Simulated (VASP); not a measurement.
A cell of Si (diamond) near equilibrium:

```yaml
crystal:
  lattice:
    - [0.00000, 2.73421, 2.73421]
    - [2.73421, 0.00000, 2.73421]
    - [2.73421, 2.73421, 0.00000]
  atoms:
    - { symbol: Si, position: [0.00000, 0.00000, 0.00000] }
    - { symbol: Si, position: [0.25000, 0.25000, 0.25000] }
```

Calculation: PBE GGA, VASP's PBE PAW potentials (set 64) (plane waves; VASP 6.6.1).

```json
[
 {"run": "as it is", "ΔE (meV/atom)": "0.0", "σxx": "0.01", "σyy": "0.01", "σzz": "0.01", "largest shear component, with its sign (GPa)": "0.00", "largest force (eV/Å)": "0.000", "gap (eV)": "0.65"},
 {"run": "after one change", "ΔE (meV/atom)": "0.2", "σxx": "-0.27", "σyy": "-0.75", "σzz": "-0.27", "largest shear component, with its sign (GPa)": "0.00", "largest force (eV/Å)": "0.000", "gap (eV)": "0.63"}
]
```
Stress is in GPa, positive when the cell is compressed; gaps are those on the k-mesh, and 0.00 means metallic.

Question: Which change was made?
(A) biaxial strain of +4.0 % in the xy plane
(B) uniaxial strain of +0.5 % along y
(C) isotropic strain of +1.0 %
(D) biaxial strain of +2.0 % in the xy plane

Answer: B, uniaxial strain of +0.5 % along y

The compound is Si in the diamond structure.
